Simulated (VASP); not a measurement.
# Pt (Fm-3m) in VASP: notebook

Pt is run at these levels: PBEsol+D4; tasks: single point, relaxation of cell and atoms.

Program: VASP 6.6.1. These are calculated values, not measurements. Logs are shortened: lines on timing, memory, paths and dates and some standing lists are left out, and cuts for length are marked.

## 1. The cell of the first run

It takes space group Fm-3m (No. 225, cubic). The conventional cell has a = 3.899 Å, b = 3.899 Å, c = 3.899 Å, α = 90.00°, β = 90.00°, γ = 90.00°. Within 3.6 Å of Pt (site symmetry m-3m) lie 12 Pt at 2.76 Å.

## 2. Single point, PBEsol+D4

INCAR reads:

```
SYSTEM = Pt
ALGO = Normal
EDIFF = 1E-6
ENCUT = 500
GGA = PS
GGA_COMPAT = .False.
ISIF = 2
ISMEAR = 0
IVDW = 13
LASPH = .True.
LCHARG = .False.
LREAL = .False.
LWAVE = .False.
NBANDS = 11
NELM = 120
PREC = Accurate
SIGMA = 0.1
```

KPOINTS reads:

```
k-points
0
Gamma
  18 18 18
  0 0 0
```

POSCAR reads:

```
Pt
1.0
    0.0000000000      1.9492986175      1.9492986175
    1.9492986175      0.0000000000      1.9492986175
    1.9492986175      1.9492986175      0.0000000000
Pt
1
Direct
    0.0000000000      0.0000000000      0.0000000000
```

Potentials or basis: VASP PAW PBE potentials, release 64 (Pt).

Launch:

```
cat potpaw_PBE.64/Pt/POTCAR > POTCAR
mpirun -np 1 vasp_std > vasp.out
```

OUTCAR:

```text
SYSTEM = Pt
   EDIFF = 1E-6
   ENCUT = 500
   GGA = PS
   ISIF = 2
   ISMEAR = 0
   IVDW = 13
   LASPH = .True.
   LREAL = .False.
   NELM = 120
   PREC = Accurate

 ion  position               nearest neighbor table
   1  0.000  0.000  0.000-

  LATTYP: Found a face centered cubic cell.
 ALAT       =     3.8985972350

  Lattice vectors:

 A1 = (   0.0000000000,   1.9492986175,   1.9492986175)
 A2 = (   1.9492986175,   0.0000000000,   1.9492986175)
 A3 = (   1.9492986175,   1.9492986175,   0.0000000000)

Analysis of symmetry for initial positions (statically):
=====================================================================
 Subroutine PRICEL returns:
 Original cell was already a primitive cell.

 Routine SETGRP: Setting up the symmetry group for a
 face centered cubic supercell.

 Subroutine GETGRP returns: Found 48 space group operations
 (whereof 48 operations were pure point group operations)
 out of a pool of 48 trial point group operations.

The static configuration has the point symmetry O_h .

Analysis of symmetry for dynamics (positions and initial velocities):
=====================================================================
 Subroutine PRICEL returns:
 Original cell was already a primitive cell.

 Routine SETGRP: Setting up the symmetry group for a
 face centered cubic supercell.

 Subroutine GETGRP returns: Found 48 space group operations
 (whereof 48 operations were pure point group operations)
 out of a pool of 48 trial point group operations.

The dynamic configuration has the point symmetry O_h .

 Subroutine INISYM returns: Found 48 space group operations
 (whereof 48 operations are pure point group operations),
 and found     1 'primitive' translations

----------------------------------------------------------------------------------------

                                     Primitive cell

  volume of cell :      14.8138

  direct lattice vectors                    reciprocal lattice vectors
     0.000000000  1.949298617  1.949298617    -0.256502516  0.256502516  0.256502516
     1.949298617  0.000000000  1.949298617     0.256502516 -0.256502516  0.256502516
     1.949298617  1.949298617  0.000000000     0.256502516  0.256502516 -0.256502516

  length of vectors
     2.756724542  2.756724542  2.756724542     0.444275390  0.444275390  0.444275390

  position of ions in fractional coordinates (direct lattice)
     0.000000000  0.000000000  0.000000000

  ion indices of the primitive-cell ions
   primitive index   ion index
                 1           1

----------------------------------------------------------------------------------------

 KPOINTS: k-points

Automatic generation of k-mesh.
 Grid dimensions read from file:
 generate k-points for:   18   18   18

 Generating k-lattice:

  Cartesian coordinates                     Fractional coordinates (reciprocal lattice)
    -0.014250140  0.014250140  0.014250140     0.055555556  0.000000000  0.000000000
     0.014250140 -0.014250140  0.014250140     0.000000000  0.055555556  0.000000000
     0.014250140  0.014250140 -0.014250140     0.000000000  0.000000000  0.055555556

  Length of vectors
     0.024681966  0.024681966  0.024681966

  Shift w.r.t. Gamma in fractional coordinates (k-lattice)
     0.000000000  0.000000000  0.000000000

 Subroutine IBZKPT returns following result:
 ===========================================

 Found    195 irreducible k-points:

 Following reciprocal coordinates:
            Coordinates               Weight
  0.000000  0.000000  0.000000      1.000000
  0.055556  0.000000  0.000000      8.000000
  0.111111  0.000000  0.000000      8.000000
  0.166667  0.000000  0.000000      8.000000
  0.222222  0.000000  0.000000      8.000000
  0.277778  0.000000  0.000000      8.000000
[... 16 lines left out ...]
 -0.277778  0.055556  0.000000     24.000000
 -0.222222  0.055556  0.000000     24.000000
 [... further k-points ...]
   k-points           NKPTS =    195   k-points in BZ     NKDIM =    195   number of bands    NBANDS=     11
   number of dos      NEDOS =    301   number of ions     NIONS =      1
   total plane-waves  NPLWV =   8000
   dimension x,y,z NGX =    20 NGY =   20 NGZ =   20
   dimension x,y,z NGXF=    40 NGYF=   40 NGZF=   40
   ions per type =               1
   NGX,Y,Z   is equivalent  to a cutoff of  12.06, 12.06, 12.06 a.u.
   NGXF,Y,Z  is equivalent  to a cutoff of  24.12, 24.12, 24.12 a.u.
 SYSTEM =  Pt
   PREC   = accura    normal or accurate (medium, high low for compatibility)
   ISTART =      0    job   : 0-new  1-cont  2-samecut
   ICHARG =      2    charge: 1-file 2-atom 10-const
   ISPIN  =      1    spin polarized calculation?
   LNONCOLLINEAR =      F non collinear calculations
   LSORBIT =      F    spin-orbit coupling
   LASPH  =      T    aspherical Exc in radial PAW
   ENCUT  =  500.0 eV  36.75 Ry    6.06 a.u.   5.03  5.03  5.03*2*pi/ulx,y,z
   NELM   =    120;   NELMIN=  2; NELMDL= -5     # of ELM steps
   EDIFF  = 0.1E-05   stopping-criterion for ELM
   LREAL  =      F    real-space projection
   EDIFFG = 0.1E-04   stopping-criterion for IOM
   NSW    =      0    number of steps for IOM
   IBRION =     -1    ionic relax: 0-MD 1-quasi-New 2-CG
   NFREE  =      0    steps in history (QN), initial steepest desc. (CG)
   ISIF   =      2    stress and relaxation
   ISYM   =      2    0-nonsym 1-usesym 2-fastsym
   POTIM  = 0.5000    time-step for ionic-motion
   TEBEG  =    0.0;   TEEND  =   0.0 temperature during run
   PSTRESS=    0.0 pullay stress
   NELECT =      10.0000    total number of electrons
   NUPDOWN=      -1.0000    fix difference up-down
   EMIN   =  10.00;   EMAX   =-10.00  energy-range for DOS
   EFERMI =   0.00;   METHOD = LEGACY
   ISMEAR =     0;   SIGMA  =   0.10  broadening in eV -4-tet -1-fermi 0-gaus
   EFERMI_NEDOS =   21; number of points for ismear=-14 and -15
   IALGO  =     38    algorithm
   IMIX   =      4    mixing-type and parameters
     AMIX     =   0.40;   BMIX     =  1.00
     AMIX_MAG =   1.60;   BMIX_MAG =  1.00
  volume/ion in A,a.u.               =      14.81        99.97
  Fermi-wavevector in a.u.,A,eV,Ry     =   1.436106  2.713847 28.060657  2.062400
  Thomas-Fermi vector in A             =   2.555331
   LORBIT       =      0    0 simple, 1 ext, 2 COOP (PROOUT), +10 PAW based schemes
   GGA     = PS    functional components
   LHFCALC =     F    Hartree Fock is set to
   AEXX    =    0.0000 exact exchange contribution
   IVDW    =    13    specifies the selected vdW correction
   LEPSILON=     F    determine dielectric tensor
   LRPA    =     F    only Hartree local field effects (RPA)
 non-spin polarized calculation
 Gauss-broadening in eV      SIGMA  =   0.10
  energy-cutoff  :      500.00
  volume of cell :       14.81
 maximum number of plane-waves:       388
   NGX =  9   NGY =  9   NGZ =  9

 number of electron      10.0000000 magnetization

 Free energy of the ion-electron system (eV)
  ---------------------------------------------------
  ext. energy  EPLUGINS =         0.00000000
  ---------------------------------------------------
  free energy    TOTEN  =        -6.96279507 eV

  energy without entropy =       -6.95241687  energy(sigma->0) =       -6.95760597

 E-fermi :  11.4471     XC(G=0): -13.7346

 val. band max:       11.4428434418   @ k =  -0.3889   0.3889   0.1667
 cond. band min:      11.4472702707   @ k =  -0.3333   0.3889   0.1111
 fundamental gap:      0.0044268289
 Fermi energy:        11.4471347780

 k-point     1 :       0.0000    0.0000    0.0000
  band No.  band energies     occupation
      1       0.9444      2.00000
      2       7.5259      2.00000
      3       7.5259      2.00000
      4       7.5259      2.00000
      5       9.7690      2.00000
      6       9.7690      2.00000
      7      26.0170      0.00000
      8      31.0760      0.00000
      9      31.0760      0.00000
     10      31.0760      0.00000
     11      36.4406      0.00000

 k-point     2 :       0.0556    0.0000    0.0000
  band No.  band energies     occupation
      1       1.0712      2.00000
      2       7.4673      2.00000
      3       7.5771      2.00000
      4       7.5771      2.00000
      5       9.7392      2.00000
      6       9.7392      2.00000
      7      26.2185      0.00000
      8      30.4003      0.00000
      9      31.2736      0.00000
     10      31.2736      0.00000
     11      37.1973      0.00000

 k-point     3 :       0.1111    0.0000    0.0000
  band No.  band energies     occupation
      1       1.4400      2.00000
      2       7.3168      2.00000
      3       7.7116      2.00000
      4       7.7116      2.00000
      5       9.6753      2.00000
      6       9.6753      2.00000
      7      26.7689      0.00000
      8      28.9906      0.00000
      9      31.8486      0.00000
     10      31.8486      0.00000
     11      38.1155      0.00000

 k-point     4 :       0.1667    0.0000    0.0000
  band No.  band energies     occupation
      1       2.0103      2.00000
      2       7.1482      2.00000
      3       7.8635      2.00000
      4       7.8635      2.00000
      5       9.6564      2.00000
      6       9.6564      2.00000
      7      27.3855      0.00000
      8      27.4798      0.00000
      9      32.7446      0.00000
     10      32.7446      0.00000
     11      36.5806      0.00000
[... 239 lines left out ...]
 k-point    22 :      -0.3333    0.0556    0.0000
  band No.  band energies     occupation
      1       3.8893      2.00000
      2       7.6285      2.00000
      3       7.7459      2.00000
      4       8.1438      2.00000
      5      10.4713      2.00000
      6      11.2370      1.99704
      7      21.2054      0.00000
      8      26.7321      0.00000
      9      31.2193      0.00000
     10      33.2036      0.00000
     11      36.3740      0.00000

 k-point    23 :      -0.2778    0.0556    0.0000
  band No.  band energies     occupation
      1       3.5905      2.00000
      2       7.3361      2.00000
      3       7.8167      2.00000
      4       7.8957      2.00000
      5       9.9601      2.00000
      6      10.7181      2.00000
      7      23.2664      0.00000
      8      27.4836      0.00000
      9      32.1720      0.00000
     10      34.7306      0.00000
     11      35.0584      0.00000

 k-point    24 :      -0.2222    0.0556    0.0000
  band No.  band energies     occupation
      1       3.0244      2.00000
      2       7.0090      2.00000
      3       7.9305      2.00000
      4       8.0012      2.00000
      5       9.5589      2.00000
      6      10.2645      2.00000
      7      25.1825      0.00000
      8      28.0156      0.00000
      9      32.6596      0.00000
     10      34.0330      0.00000
     11      35.3001      0.00000

 [... further k-points ...]

------------------------ aborting loop because EDIFF is reached ----------------------------------------

  DFT-D4 for vdW energy calculation

  Edisp (eV):   -0.45818

  FORCE on cell =-STRESS in cart. coord.  units (eV):
  Direction    XX          YY          ZZ          XY          YZ          ZX
  --------------------------------------------------------------------------------------
  -------------------------------------------------------------------------------------
  Total      -0.03665    -0.03665    -0.03665     0.00000     0.00000     0.00000
  in kB      -3.96346    -3.96346    -3.96346     0.00000     0.00000     0.00000
  external pressure =       -3.96 kB  Pullay stress =        0.00 kB

 VOLUME and BASIS-vectors are now :
 -----------------------------------------------------------------------------
  energy-cutoff  :      500.00
  volume of cell :       14.81
      direct lattice vectors                 reciprocal lattice vectors
     0.000000000  1.949298617  1.949298617    -0.256502516  0.256502516  0.256502516
     1.949298617  0.000000000  1.949298617     0.256502516 -0.256502516  0.256502516
     1.949298617  1.949298617  0.000000000     0.256502516  0.256502516 -0.256502516

 POSITION                                       TOTAL-FORCE (eV/Angst)
 -----------------------------------------------------------------------------------
      0.00000      0.00000      0.00000        -0.000000      0.000000      0.000000
 -----------------------------------------------------------------------------------
    total drift:                                0.000000      0.000000      0.000000

  FREE ENERGIE OF THE ION-ELECTRON SYSTEM (eV)
  ---------------------------------------------------
  free  energy   TOTEN  =        -7.4209782868 eV

  energy  without entropy=       -7.4106000862  energy(sigma->0) =       -7.41578919
```

Wall time 14 s (1 thread of Intel Xeon 8481C, shared host); peak memory 0.15 GiB.

What came out:

| Quantity | Value |
| --- | --- |
| Free energy | -7.4210 eV |
| Pressure | -0.4 GPa |
| Band gap on the k mesh | zero (bands 5 and 6 overlap by 2.30 eV) |
| Dispersion energy per atom | -0.458 eV |

Levels at points of the mesh, in eV from the Fermi level:
```
           k point  band 1  band 2  band 3  band 4  band 5  band 6  band 7  band 8  band 9  band 10
(0.00, 0.00, 0.00)  -10.50   -3.92   -3.92   -3.92   -1.68   -1.68   14.57   19.63   19.63    19.63
(0.50, 0.00, 0.00)   -7.56   -3.98   -3.98   -0.63    0.04    0.04    5.94   14.13   19.06    19.06
(0.50, 0.50, 0.00)   -7.31   -6.84    0.02    0.51    0.51    1.67    9.02   11.39   11.39    20.31
```

Caveat: the PAW data sets were made with another functional, which shifts forces and pressure a little; spin-orbit coupling is left out, which moves the levels of the heavy elements.

## 3. Relaxation of cell and atoms, PBEsol+D4

This run uses another cell than the first one, of 15.06 Å³/atom.

INCAR reads:

```
  PREC = Accurate
  ENCUT = 500
  EDIFF = 1E-7
  ISMEAR = 0
  SIGMA = 0.1
  LREAL = F
  LASPH = T
  NELM = 120
  ALGO = Normal
  ISIF = 3
  LWAVE = F
  LCHARG = F
  GGA = PS
  IVDW = 13
  IBRION = 2
  NSW = 100
  EDIFFG = -0.002
  GGA_COMPAT = F
  NELMIN = 4
```

KPOINTS reads:

```
regular mesh
0
Gamma
  18 18 18
```

POSCAR reads:

```
Pt
1.0
    0.0000000000      1.9600000000      1.9600000000
    1.9600000000      0.0000000000      1.9600000000
    1.9600000000      1.9600000000      0.0000000000
Pt
1
Direct
    0.0000000000      0.0000000000      0.0000000000
```

Potentials or basis: VASP PAW PBE potentials, release 64 (Pt).

Launch:

```
cat potpaw_PBE.64/Pt/POTCAR > POTCAR
mpirun -np 1 vasp_std > vasp.out
```

Wall time 44 s (1 thread of Intel Xeon 8481C, shared host); peak memory 0.16 GiB.

Results (log left out):

```yaml
Free_energy: -7.4212 eV
Relaxed_volume: 14.79 Å³/atom
Relaxed_cell: a = 2.755 Å, b = 2.755 Å, c = 2.755 Å, α = 60.00°, β = 60.00°, γ = 60.00°
Space_group_after_relaxing_to_0.1_Å: Fm-3m (No. 225)
Energy_gained_by_relaxing: 4.4 meV/atom
Ionic_steps: 4
Pressure_after_relaxing: 0.0 GPa
Band_gap_on_the_k_mesh: zero (bands 5 and 6 overlap by 2.31 eV)
Dispersion_energy_per_atom: -0.459 eV
```

Step by step:
| step | energy change (eV) | largest force (eV/Å) | pressure (GPa) | volume (Å³) |
| --- | --- | --- | --- | --- |
| 1 | 0.0000 | 0.0000 | -5.17 | 15.06 |
| 2 | 0.0383 | 0.0000 | 18.84 | 14.02 |
| 3 | -0.0044 | 0.0000 | -0.11 | 14.80 |
| 4 | -0.0044 | 0.0000 | 0.00 | 14.79 |

Final structure:
```xyz
1
Lattice="0.0000 1.9484 1.9484 1.9484 0.0000 1.9484 1.9484 1.9484 0.0000" Properties=species:S:1:pos:R:3 pbc="T T T"
Pt    3.8969    3.8969    3.8969
```

Levels at points of the mesh, in eV from the Fermi level:
```tsv
k point	band 1	band 2	band 3	band 4	band 5	band 6	band 7	band 8	band 9
(0.00, 0.00, 0.00)	-10.52	-3.93	-3.93	-3.93	-1.68	-1.68	14.57	19.63	19.63
(0.50, 0.00, 0.00)	-7.58	-3.99	-3.99	-0.63	0.04	0.04	5.95	14.12	19.07
(0.50, 0.50, 0.00)	-7.33	-6.86	0.02	0.51	0.51	1.67	9.04	11.39	11.39
```

Caveat: the PAW data sets were made with another functional, which shifts forces and pressure a little; spin-orbit coupling is left out, which moves the levels of the heavy elements.
